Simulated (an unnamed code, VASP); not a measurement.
## Al (ladder Al chain) in two plane-wave programs

Aim: how closely do two programs agree when they are given the same cell, functional and k mesh? The structure shown is the start of the unnamed-code relaxation below; VASP solves that cell, so the two are compared at the walk's first step.

Program: the unnamed code. Level of theory: plane waves, with VASP 6.6.1 beside it; PBE and LDA. Results are calculated unless marked as measured.

**1. Set-up**

The cell holds 2 atoms: 2 Al. Its edges and angles: a = 9.000 Å, b = 7.500 Å, c = 2.368 Å, α = 90.0°, β = 90.0°, γ = 90.0°. Vacuum lies along a and b. The structure's axis is c.

**2. The unnamed code: relaxation, PBE**

The unnamed code runs on its default PAW (the set named soft_2) files.

The two programs are compared at the cell with which this relaxation starts, whose forces are those of its first step.

Contents of input.yaml:

```yaml
crystal:
  lattice:
    - [9.0, 0.0, 0.0]
    - [0.0, 7.5, 0.0]
    - [0.0, 0.0, 2.36797]
  atoms:
    - { symbol: Al, position: [0.387604444, 0.5, 0.0] }
    - { symbol: Al, position: [0.612395556, 0.5, 0.5] }
kpoints:
  mp_grid: { grid: [1, 1, 34] }
scf:
  occupations: { method: fermi_dirac, width: 0.05 }
hamiltonian:
  xc: pbe
relax:
  cell: { fix: [a, b, alpha, beta, gamma] }
  max_steps: 60
```

The run is started by

```
> dft run input.yaml --threads 4 --pin off --max-ram 8192MiB --backend cpu --events-out ev --progress --plain --runs-dir out
```

Numbers of over 12 decimals in the logs are rounded to 6 here.

The log of the run:

```text
Engine: dft, aarch64-unknown-linux-gnu
Pseudopotentials: kind: paw
Pseudopotential: Al, paw, valence charge 3, recommended cutoff 420 eV (normal), Al.paw
Functional definition: PBE
  parameter kappa = 0.804
  parameter beta = 0.066725
  exchange = pbe_x(kappa = kappa, mu = beta*pi^2/3)
  correlation = pbe_c(beta = beta)
Crystal: 2 atoms, lattice volume = 159.838 Å³
Basis set: ecut = 420 eV, 3085 PW (Γ), exchange–correlation on 128×108×32 points (8 copies of the dense FFT grid, shifted against one another)
Bands: 7, of which v1, the nominal top of the filled ones, is band 3 counted from 1 (2 counted from 0)
Symmetry: 8 space group operations
Space group: Pmma (ITA 51), of the structure as read, at distance tolerance 5.4e-5 Å
k-points: 18 of 34
Non-local potential: Al, projectors of the file, l = 0: 2, l = 1: 2, l = 2: 1
PAW form: soft (Blöchl's): semilocal exchange-correlation on the pseudo side does not see the compensation charge
PAW one-centre angular grid: Al, 110 points (default); XC on 64 Gauss nodes
Initial density: superposition of atomic densities (neutral atoms: chi_scale 0, normalization atom), corrected by the library's trained network
Initial wavefunctions: pseudopotential atomic-orbital guess
Functional: x = pbe(κ = 0.804, μ = 0.219515), c = pbe(β = 0.066725)
SCF iter   1: F=—  HF=-1072.268709 eV  |F-HF|=—  |Δ(HF+E_count)|=         —  Δρ=1.91e-3  dr2=1.14e-2  ethr=1.77e-3  ⟨swp⟩=7.5  Hψ=1383  notcnv=0
preconditioner: auto → none  [insulator: Δε(μ)=0.279 eV  Ē_g=6.795 eV  σ=0.050 eV  W_gap=0.88  n_scr=10 (ndim 8)  ℏωp=7.2 eV  f_vac=0.442  D(μ)=0.33/eV (n_scr^D=0)  ε∞_Penn≈2.1]
SCF iter   2: F=—  HF=-1072.268996 eV  |F-HF|=—  |Δ(HF+E_count)|=   2.87e-4  Δρ=8.70e-4  dr2=2.19e-3  ethr=1.90e-4  ⟨swp⟩=1.8  Hψ=296  notcnv=0  defer=1
SCF iter   3: F=—  HF=-1072.269177 eV  |F-HF|=—  |Δ(HF+E_count)|=   1.81e-4  Δρ=3.59e-4  dr2=8.45e-4  ethr=3.65e-5  ⟨swp⟩=2.1  Hψ=225  notcnv=0  defer=1
SCF iter   4: F=—  HF=-1072.268937 eV  |F-HF|=—  |Δ(HF+E_count)|=   2.41e-4  Δρ=1.17e-4  dr2=3.90e-5  ethr=1.41e-5  ⟨swp⟩=2.0  Hψ=151  notcnv=0  defer=1
SCF iter   5: F=—  HF=-1072.268740 eV  |F-HF|=—  |Δ(HF+E_count)|=   1.97e-4  Δρ=8.91e-5  dr2=4.00e-5  ethr=6.50e-7  ⟨swp⟩=2.1  Hψ=179  notcnv=0  defer=1
SCF iter   6: F=—  HF=-1072.268730 eV  |F-HF|=—  |Δ(HF+E_count)|=   9.31e-6  Δρ=4.46e-5  dr2=9.80e-6  ethr=6.50e-7  ⟨swp⟩=1.1  Hψ=127  notcnv=0  defer=1
SCF iter   7: F=—  HF=-1072.268728 eV  |F-HF|=—  |Δ(HF+E_count)|=   2.78e-6  Δρ=9.54e-6  dr2=4.85e-7  ethr=1.63e-7  ⟨swp⟩=2.0  Hψ=155  notcnv=0  defer=1
SCF iter   8: F=-1072.268728 eV  HF=-1072.268728 eV  |F-HF|=6.64e-9  |Δ(HF+E_count)|=   1.49e-7  Δρ=1.09e-6  dr2=8.47e-9  ethr=1.67e-9  ⟨swp⟩=5.0  Hψ=401  notcnv=0
SCF 1 converged in 8 iterations: F = -1072.268728 eV  dr2 = 8.47e-9
  greatest PAW one-centre occupation: 0.480 electrons in one spin orbital (limit 2), on the Al atom at site 1 (counted from 0), in its partial waves of l = 0
relax step   1: F+E_penalty+E_count = -1072.26872753 eV  Δ(F+E_penalty+E_count) = +0.000e0 eV  max|allowed force component| = 3.054e0 eV/Å  Δτ_max = 0.0000 Å  P = +3.806 GPa  Ω = 159.838 Å³  fix = [a, b, alpha, beta, gamma]  reactions: a +5.853, b +0.214 GPa  (8 SCF iters, dr2 threshold 1.00e-7 eV, accepted)
[...]
relax step   3: F+E_penalty+E_count = -1072.80093107 eV  Δ(F+E_penalty+E_count) = -1.145e-1 eV  max|allowed force component| = 5.149e-1 eV/Å  Δτ_max = 0.0587 Å  P = +0.434 GPa  Ω = 165.419 Å³  energy of the carried Pulay correction = -4.564e-4 eV  fix = [a, b, alpha, beta, gamma]  reactions: a +0.701, b +0.247 GPa  (5 SCF iters, dr2 threshold 2.00e-7 eV, accepted)
[...]
relax step   4: F+E_penalty+E_count = -1072.82406650 eV  Δ(F+E_penalty+E_count) = -2.314e-2 eV  max|allowed force component| = 1.969e-1 eV/Å  Δτ_max = 0.0855 Å  P = -0.233 GPa  Ω = 165.406 Å³  energy of the carried Pulay correction = -4.554e-4 eV  fix = [a, b, alpha, beta, gamma]  reactions: a -1.009, b +0.264 GPa  (6 SCF iters, dr2 threshold 2.00e-7 eV, accepted)
[...]
relax step   5: F+E_penalty+E_count = -1072.82964057 eV  Δ(F+E_penalty+E_count) = -5.574e-3 eV  max|allowed force component| = 7.330e-3 eV/Å  Δτ_max = 0.0285 Å  P = -0.077 GPa  Ω = 165.606 Å³  energy of the carried Pulay correction = -4.714e-4 eV  fix = [a, b, alpha, beta, gamma]  reactions: a -0.491, b +0.256 GPa  (5 SCF iters, dr2 threshold 2.00e-7 eV, accepted)
[...]
relax step   6: F+E_penalty+E_count = -1072.83025835 eV  Δ(F+E_penalty+E_count) = -6.178e-4 eV  max|allowed force component| = 7.336e-3 eV/Å  Δτ_max = 0.0000 Å  P = -0.072 GPa  Ω = 165.606 Å³  fix = [a, b, alpha, beta, gamma]  reactions: a -0.487, b +0.259 GPa  stress off target by 1.21e-2 GPa on what of the cell is left free  SCF on the basis re-selected at this cell (its energy is not comparable with the rows above)  (5 SCF iters)
basis re-selected at this cell: Δ(F+E_penalty+E_count) = -6.178e-4 eV, ΔP = +0.005 GPa vs the last step (what re-selecting the basis moved, of the pressure what is left beyond the Pulay correction that the steps carried, after the strain that the cell walked since its last selection, with what the two solves' SCF thresholds leave and, on support functions, any second-order correction that the steps lacked; it is no measure of the basis error at this ecutwfc). The dense FFT grid was sized anew with the basis: this SCF ran on 64×54×18 points, the steps before it on 64×54×16, so part of this shift can come from that change (see relax.cell in the input reference). [rest of the remark cut]
SCF converged after 5 iterations
Free energy (F): -1072.830258 eV
Harris-Foulkes:  -1072.830258 eV  (|F-HF|=1.59e-12)
Internal energy: -1072.825816 eV  (E = F + TS)
E sigma→0 (E₀):  -1072.828037 eV
Entropy (-TS):   -0.004443 eV (-2.221 meV/atom)
Fermi energy:    -1.627042 eV
--- Per-component energies (eV) ---
  E_band       = -30.977369
  E_kinetic    = 40.256695
  E_local      = -179.020190  (includes V_loc(G=0)·N_el)
  E_nonlocal   = 21.827124
  E_hartree    = 72.944451
  E_xc         = -75.379682
  E_vxc        = -52.339351  (∫ρ·V_xc dr)
  E_paw        = -934.958428  (= ΣΔE_a)
  E_vpaw       = -7.590533  (= ΣTr[D̂ρ^β])
  E_aug_tail   = -0.000004  (compensation charges beyond the density's cutoff)
  E_ewald      = -18.495781
  E_smearing   = -0.004443  (= −TS)
  E_closure    = 0.000000  (closes the sum)
  Σ components = -1072.830258   (vs F -1072.830258, Δ=0.00e0)
--- Forces (eV/Å), atoms counted from 1 ---
  atom   1  Al    -0.00733639     0.00000000     0.00000000
  atom   2  Al     0.00733639     0.00000000     0.00000000
  max |Σ_I F_I| component: 1.73e-18 eV/Å
--- Stress (GPa, compression-positive) ---
       -0.487376       0.000000       0.000000
        0.000000       0.258612       0.000000
        0.000000       0.000000       0.012108
  P = ⅓ Tr σ = -0.0722 GPa (-0.722 kbar)
--- Relaxed structure (5 steps of the walk, 5 accepted, 1 SCFs on fresh bases) ---
  F+E_penalty+E_count = -1072.83025835 eV   max|allowed force component| = 7.336e-3 eV/Å   (the final SCF, on the basis selected at the relaxed cell)
  cell:  # Å, volume = 165.6059 Å³
    - [9.0, 0.0, 0.0]
    - [0.0, 7.5, 0.0]
    - [0.0, 0.0, 2.453420]
  atoms:
    - { symbol: Al, position: [0.365809, 0.5, 0.0] }
    - { symbol: Al, position: [0.634191, 0.5, 0.5] }
```

The job ended after 4.7 s (4 threads of Arm Neoverse N1, shared host).

**3. VASP: single point, PBE, start cell, pair 1**

The same cell, functional, mesh and smearing now go to VASP, with its own data sets.

Lines of VASP's logs that name or quote its potential files are left out.

Contents of INCAR:

```
SYSTEM = Al
PREC = Accurate
ENCUT = 400
EDIFF = 1E-06
NELM = 120
ISMEAR = -1
SIGMA = 0.05
LREAL = .FALSE.
ALGO = Normal
GGA = PE
NBANDS = 9
LORBIT = 11
LWAVE = .FALSE.
LCHARG = .FALSE.
ISIF = 2
LASPH = .TRUE.
GGA_COMPAT = .FALSE.
KPAR = 2
```

Contents of POSCAR:

```
Al
1.0
    9.0000000000      0.0000000000      0.0000000000
    0.0000000000      7.5000000000      0.0000000000
    0.0000000000      0.0000000000      2.3679700000
Al
2
Direct
    0.3876044444      0.5000000000      0.0000000000
    0.6123955556      0.5000000000      0.5000000000
```

Contents of KPOINTS:

```
Automatic mesh
0
Gamma
1 1 34
0 0 0
```

Potentials, in the order of the species: Al (PBE family, release 64).

The run is started by

```
> mpirun -np 2 vasp_std
```

The log of the run:

```text
[banner, memory and clock lines left out]
running    2 mpi-ranks, on    1 nodes
 distrk:  each k-point on    1 cores,    2 groups
 distr:  one band on    1 cores,    1 groups

 POSCAR found type information on POSCAR Al
 POSCAR found :  1 types and       2 ions
 LDA part: xc-table for (Slater+PW92), standard interpolation
 POSCAR, INCAR and KPOINTS ok, starting setup
 FFT: planning ... GRIDC
 FFT: planning ... GRID_SOFT
 FFT: planning ... GRID
 WAVECAR not read
 entering main loop
       N       E                     dE             d eps       ncg     rms          rms(c)
DAV:   1     0.108672679442E+02    0.10867E+02   -0.17712E+03   324   0.355E+02
DAV:   2    -0.537211865145E+01   -0.16239E+02   -0.15137E+02   485   0.534E+01
DAV:   3    -0.574441239181E+01   -0.37229E+00   -0.37061E+00   411   0.981E+00
DAV:   4    -0.575176005486E+01   -0.73477E-02   -0.73471E-02   503   0.171E+00
DAV:   5    -0.575189207183E+01   -0.13202E-03   -0.13202E-03   483   0.196E-01    0.368E+00
DAV:   6    -0.495789430904E+01    0.79400E+00   -0.15157E+00   351   0.394E+00    0.194E+00
DAV:   7    -0.476334491478E+01    0.19455E+00   -0.86842E-01   381   0.325E+00    0.528E-01
DAV:   8    -0.475409812500E+01    0.92468E-02   -0.54229E-02   405   0.123E+00    0.179E-01
DAV:   9    -0.475263752312E+01    0.14606E-02   -0.88421E-03   435   0.359E-01    0.107E-01
DAV:  10    -0.475391326193E+01   -0.12757E-02   -0.83809E-04   334   0.149E-01    0.521E-02
DAV:  11    -0.475518983817E+01   -0.12766E-02   -0.55145E-04   335   0.129E-01    0.322E-02
DAV:  12    -0.475573012085E+01   -0.54028E-03   -0.26686E-04   331   0.800E-02    0.672E-03
DAV:  13    -0.475583103646E+01   -0.10092E-03   -0.46485E-05   340   0.374E-02    0.851E-03
DAV:  14    -0.475585273017E+01   -0.21694E-04   -0.21356E-05   337   0.247E-02    0.196E-03
DAV:  15    -0.475585417101E+01   -0.14408E-05   -0.90119E-07   356   0.597E-03    0.158E-03
DAV:  16    -0.475585457813E+01   -0.40713E-06   -0.37711E-07   300   0.387E-03
   1 F= -.47558546E+01 E0= -.47537999E+01  d E =-.410943E-02
```

OUTCAR, selected parts (step 3):

```text
ion  position               nearest neighbor table
   1  0.388  0.500  0.000-   2 2.34   2 2.34
   2  0.612  0.500  0.500-   1 2.34   1 2.34

  LATTYP: Found a simple orthorhombic cell.
 ALAT       =     2.3679700000
 B/A-ratio  =     3.1672698556
 C/A-ratio  =     3.8007238267

 Subroutine GETGRP returns: Found  8 space group operations
 (whereof  4 operations were pure point group operations)

The static configuration has the point symmetry C_2v.
 The point group associated with its full space group is D_2h.

 Found     18 irreducible k-points:

   k-points           NKPTS =     18   k-points in BZ     NKDIM =     18   number of bands    NBANDS=      9

   dimension x,y,z NGX =    60 NGY =   50 NGZ =   16
   dimension x,y,z NGXF=   120 NGYF=  100 NGZF=   32

   ENCUT  =  400.0 eV  29.40 Ry    5.42 a.u.  14.68 12.23  3.86*2*pi/ulx,y,z

   NELECT =       6.0000    total number of electrons

 k-points in reciprocal lattice and weights: Automatic mesh
   0.00000000  0.00000000  0.00000000       0.029
   0.00000000  0.00000000  0.02941176       0.059
   0.00000000  0.00000000  0.05882353       0.059
   0.00000000  0.00000000  0.08823529       0.059
   0.00000000  0.00000000  0.11764706       0.059
   0.00000000  0.00000000  0.14705882       0.059
   0.00000000  0.00000000  0.17647059       0.059
   0.00000000  0.00000000  0.20588235       0.059
   0.00000000  0.00000000  0.23529412       0.059
[...]
0.00000000  0.00000000  0.47058824       0.059
   0.00000000  0.00000000  0.50000000       0.029

 average (electrostatic) potential at core
       1 -82.0238       2 -82.0238

 E-fermi :  -1.7001

 k-point     1 :       0.0000    0.0000    0.0000
  band No.  band energies     occupation
      1     -10.7337      2.00000
      2      -6.4497      2.00000
      3      -3.7295      2.00000
      4      -2.8413      2.00000
      5      -0.3718      0.00000
      6       1.0932      0.00000
      7       2.3885      0.00000
      8       2.4438      0.00000
      9       3.0056      0.00000

 k-point     2 :       0.0000    0.0000    0.0294
  band No.  band energies     occupation
      1     -10.7115      2.00000
      2      -6.4279      2.00000
      3      -3.7080      2.00000
      4      -2.8203      2.00000
      5      -0.3502      0.00000
      6       1.1158      0.00000
      7       2.4046      0.00000
      8       2.4663      0.00000
      9       3.0287      0.00000

 k-point     3 :       0.0000    0.0000    0.0588
  band No.  band energies     occupation
      1     -10.6447      2.00000
      2      -6.3627      2.00000
      3      -3.6435      2.00000
      4      -2.7575      2.00000
      5      -0.2855      0.00000
      6       1.1836      0.00000
      7       2.4517      0.00000
      8       2.5341      0.00000
      9       3.0978      0.00000

  Total        5.8391871      0.2077295      5.3402830      0.0000000      0.0000000      0.0000000
  in kB       58.5306040      2.0822299     53.5297090      0.0000000      0.0000000      0.0000000
  external PRESSURE =      38.0475143 kB  Pullay stress =       0.0000000 kB

  energy-cutoff  :      400.00
  volume of cell :      159.84
      direct lattice vectors                 reciprocal lattice vectors
     9.000000000  0.000000000  0.000000000     0.111111111  0.000000000  0.000000000
     0.000000000  7.500000000  0.000000000     0.000000000  0.133333333  0.000000000
     0.000000000  0.000000000  2.367970000     0.000000000  0.000000000  0.422302647

 POSITION                                       TOTAL-FORCE (eV/Angst)
 -----------------------------------------------------------------------------------
      3.48844      3.75000      0.00000        -3.058225      0.000000      0.000000
      5.51156      3.75000      1.18399         3.058225      0.000000      0.000000
 -----------------------------------------------------------------------------------
    total drift:                               -0.000000     -0.000000      0.000000

  FREE ENERGIE OF THE ION-ELECTRON SYSTEM (eV)
  ---------------------------------------------------
  free  energy   TOTEN  =        -4.7558545781 eV

  energy  without entropy=       -4.7517451478  energy(sigma->0) =       -4.75379986

 total charge
# of ion       s       p       d       tot
------------------------------------------
    1        0.456   0.441   0.000   0.897
    2        0.456   0.441   0.000   0.897
--------------------------------------------------
tot          0.912   0.882   0.000   1.794

[... 3 further parts left out ...]
```

**4. Differences**

Known differences besides the potentials themselves: the cutoff is 420 eV in the unnamed code and 400 eV in VASP. Total energies have different zeros and are not compared.

Forces (eV/Å; atoms numbered as in POSCAR):

```
atom       unnamed x, y, z          VASP x, y, z
 Al1  -3.054, 0.000, 0.000  -3.058, 0.000, 0.000
 Al2   3.054, 0.000, 0.000   3.058, 0.000, 0.000
```

The forces differ by 2.2 meV/Å r.m.s., which is 0.1 % of the r.m.s. force of 1.766 eV/Å (both taken over all components).

**5. The unnamed code: relaxation, PBE**

The two programs are compared at the cell with which this relaxation starts, whose forces are those of its first step.

The structure compared here is the start of the unnamed-code relaxation; VASP solves that cell, so the two are compared at the walk's first step.

input.yaml, the sections that differ from step 2:

```yaml
crystal:
  lattice:
    - [9.0, 0.0, 0.0]
    - [0.0, 7.5, 0.0]
    - [0.0, 0.0, 2.36797]
  atoms:
    - { symbol: Al, position: [0.387604444, 0.5, 0.0], spin: 0.5 }
    - { symbol: Al, position: [0.612395556, 0.5, 0.5], spin: 0.5 }
magnetization:
  spin_polarized: true
# kpoints, scf, hamiltonian, relax: as in step 2
```

The run is started by

```
> dft run input.yaml --threads 4 --pin off --max-ram 8192MiB --backend cpu --events-out ev --progress --plain --runs-dir out
```

The log of the run:

```text
[...]
Crystal: 2 atoms, lattice volume = 159.838 Å³
Basis set: ecut = 420 eV, 3085 PW (Γ), exchange–correlation on 128×108×32 points (8 copies of the dense FFT grid, shifted against one another)
Bands: 8, of which v1, the nominal top of the filled ones, is band 3 counted from 1 (2 counted from 0)
Symmetry: 8 space group operations
[...]
0.000000       0.258610       0.000000
        0.000000       0.000000       0.012296
  P = ⅓ Tr σ = -0.0722 GPa (-0.722 kbar)
--- Relaxed structure (5 steps of the walk, 5 accepted, 1 SCFs on fresh bases) ---
[...]
cell:  # Å, volume = 165.6055 Å³
    - [9.0, 0.0, 0.0]
    - [0.0, 7.5, 0.0]
    - [0.0, 0.0, 2.453415]
  atoms:
    - { symbol: Al, position: [0.365810, 0.5, 0.0] }
    - { symbol: Al, position: [0.634190, 0.5, 0.5] }
[key lines of the parts left out:]
SCF converged after 6 iterations
Magnetization: -0.0000 μB (3.0000 up, 3.0000 down)
Free energy (F): -1072.830258 eV
Fermi energy:    -1.627040 eV
```

Elapsed: 12 s, on 4 threads of Arm Neoverse N1, shared host.

**6. VASP: single point, PBE, start cell, pair 2**

The same cell, functional, mesh and smearing now go to VASP, with its own data sets.

Changes to INCAR since step 3:

```diff
@@ -4,3 +4,3 @@
 EDIFF = 1E-06
-NELM = 120
+NELM = 200
 ISMEAR = -1
@@ -10,3 +10,5 @@
 GGA = PE
-NBANDS = 9
+NBANDS = 10
+ISPIN = 2
+MAGMOM = -0 -0
 LORBIT = 11
```

POSCAR is that of step 3.

KPOINTS is that of step 3.

The run is started by

```
> mpirun -np 2 vasp_std
```

The log of the run:

```text
[... set-up lines as in an earlier step ...]
 entering main loop
       N       E                     dE             d eps       ncg     rms          rms(c)
DAV:   1     0.105784170983E+02    0.10578E+02   -0.17049E+03   720   0.314E+02
DAV:   2    -0.523839740532E+01   -0.15817E+02   -0.15087E+02  1070   0.533E+01
DAV:   3    -0.573907392178E+01   -0.50068E+00   -0.49890E+00   886   0.101E+01
DAV:   4    -0.575136561983E+01   -0.12292E-01   -0.12290E-01   996   0.200E+00
[...]
DAV:  15    -0.475585211441E+01   -0.13901E-04   -0.10254E-05   746   0.160E-02    0.215E-03
DAV:  16    -0.475585398619E+01   -0.18718E-05   -0.14183E-06   766   0.638E-03    0.742E-04
DAV:  17    -0.475585458018E+01   -0.59399E-06   -0.45083E-07   722   0.353E-03
   1 F= -.47558546E+01 E0= -.47537995E+01  d E =-.411008E-02  mag=    -0.0000
```

From OUTCAR (step 6):

```text
  Total        5.8392236      0.2074832      5.3403565      0.0000000      0.0000000      0.0000000
  in kB       58.5309693      2.0797620     53.5304460      0.0000000      0.0000000      0.0000000
  external PRESSURE =      38.0470591 kB  Pullay stress =       0.0000000 kB

 POSITION                                       TOTAL-FORCE (eV/Angst)
 -----------------------------------------------------------------------------------
      3.48844      3.75000      0.00000        -3.058223      0.000000      0.000000
      5.51156      3.75000      1.18399         3.058223      0.000000      0.000000
 -----------------------------------------------------------------------------------
    total drift:                               -0.000000     -0.000000      0.000000

  FREE ENERGIE OF THE ION-ELECTRON SYSTEM (eV)
  ---------------------------------------------------
  free  energy   TOTEN  =        -4.7558545802 eV

  energy  without entropy=       -4.7517444964  energy(sigma->0) =       -4.75379954

 magnetization (x)
# of ion       s       p       d       tot
------------------------------------------
    1        0.000   0.000   0.000   0.000
    2        0.000   0.000   0.000   0.000
--------------------------------------------------
tot          0.000   0.000   0.000   0.000

[... 1 part as in an earlier step ...]

[... 2 further parts left out ...]
[key lines of the parts left out:]
E-fermi :  -1.7001
```

**7. Comparison**

Forces (eV/Å; atoms numbered as in POSCAR):

```
atom       unnamed x, y, z          VASP x, y, z
 Al1  -3.054, 0.000, 0.000  -3.058, 0.000, 0.000
 Al2   3.054, 0.000, 0.000   3.058, 0.000, 0.000
```

The forces differ by 2.1 meV/Å r.m.s., which is 0.1 % of the r.m.s. force of 1.766 eV/Å (both taken over all components). Moments aren't recorded for both runs of this pair, so they may hold unlike magnetic states.

(Part 1 of 2 ends here.)

[Lines on the potential files, build, host, timing and source positions are cut from VASP's logs without a mark.]

[Logs are printed without paths, hosts, clocks, repeated set-up lines and the standing remarks that a program may print on its own settings, such as how far it seeks lower states.]

[Hosts, paths, dates, database ids (printed as entryN), source tags and the programs' standing remarks are cut or masked in the printed files.]

[VASP runs that did not converge can be left out without a line of their own.]
